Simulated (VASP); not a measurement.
All values below come from PBE GGA, VASP's PBE PAW potentials (set 64) (plane waves; VASP).

VASP input:

File POSCAR:
```
NbN
1
   -0.0000000000     2.1268132701     2.1268132701
    2.1268132701     0.0000000000     2.1268132701
    2.1268132701     2.1268132701    -0.0000000000
Nb N
1 1
Direct
  1.0000000000   0.0000000000   1.0000000000
  0.5000000000   0.5000000000   0.5000000000
```

### INCAR
```
ALGO = Normal
EDIFF = 1E-6
EDIFFG = -0.02
ENCUT = 620
GGA = PE
IBRION = 2
ISIF = 3
ISMEAR = 1
LASPH = T
LCHARG = F
LMAXMIX = 4
LREAL = F
LWAVE = F
NELM = 100
NSW = 40
PREC = Accurate
PSTRESS = 450
SIGMA = 0.1
SYSTEM = NbN
```

**KPOINTS**
```
Automatic mesh
0
gamma
  15 15 15
0 0 0
```

POTCAR, in this order: Nb_sv N (PBE.64 set). Program: vasp_std.

What VASP printed:

**OSZICAR**
```
       N       E                     dE             d eps       ncg     rms          rms(c)
DAV:   1     0.198424774033E+03    0.19842E+03   -0.11712E+04  3120   0.170E+03
DAV:   2    -0.111660299469E+02   -0.20959E+03   -0.20237E+03  3561   0.560E+02
DAV:   3    -0.229696428460E+02   -0.11804E+02   -0.11247E+02  4457   0.114E+02
DAV:   4    -0.236598104813E+02   -0.69017E+00   -0.68033E+00  4538   0.269E+01
DAV:   5    -0.236856908761E+02   -0.25880E-01   -0.25855E-01  4756   0.401E+00    0.143E+01
DAV:   6    -0.203216067437E+02    0.33641E+01   -0.14471E+01  5160   0.409E+01    0.485E+00
DAV:   7    -0.202514849041E+02    0.70122E-01   -0.60627E-01  4294   0.955E+00    0.324E+00
DAV:   8    -0.202490684364E+02    0.24165E-02   -0.15298E-01  4340   0.425E+00    0.992E-01
DAV:   9    -0.202444543357E+02    0.46141E-02   -0.39894E-02  4340   0.206E+00    0.480E-01
DAV:  10    -0.202445459698E+02   -0.91634E-04   -0.26985E-03  4205   0.769E-01    0.181E-01
DAV:  11    -0.202444380695E+02    0.10790E-03   -0.73772E-04  4057   0.280E-01    0.379E-02
DAV:  12    -0.202444367629E+02    0.13066E-05   -0.31494E-05  4347   0.814E-02    0.650E-03
DAV:  13    -0.202444368838E+02   -0.12087E-06   -0.10913E-06  2770   0.148E-02
   1 F= -.14840379E+02 E0= -.14840366E+02  d E =-.148404E+02
```

### OUTCAR
```
------------------------ aborting loop because EDIFF is reached ----------------------------------------
  FORCE on cell =-STRESS in cart. coord.  units (eV):
  Direction    XX          YY          ZZ          XY          YZ          ZX
  --------------------------------------------------------------------------------------
  Total        5.3883062      5.3883062      5.3883062      0.0000000      0.0000000      0.0000000
  in kB      448.6883267    448.6883267    448.6883267      0.0000000      0.0000000      0.0000000
  external PRESSURE =      -1.3116733 kB  Pullay stress =     450.0000000 kB
  volume of cell :       19.24
      direct lattice vectors                 reciprocal lattice vectors
     0.000000000  2.126813270  2.126813270    -0.235093512  0.235093512  0.235093512
     2.126813270  0.000000000  2.126813270     0.235093512 -0.235093512  0.235093512
     2.126813270  2.126813270  0.000000000     0.235093512  0.235093512 -0.235093512
  FREE ENERGIE OF THE ION-ELECTRON SYSTEM (eV)
  ---------------------------------------------------
  free  energy   TOTEN  =       -20.2444368838 eV

  energy  without entropy=      -20.2443986982  energy(sigma->0) =      -20.24442416
  enthalpy is  TOTEN    =       -14.8403787627 eV   P V=        5.4040581210

 reached required accuracy - stopping structural energy minimisation
```
(Selected blocks of OUTCAR.)

The compound is NbN in the rock salt structure, the cubic δ form, which competes with hexagonal ones. It was relaxed first under an external pressure of 45 GPa. VASP warned that the highest band is occupied, so more bands are needed.
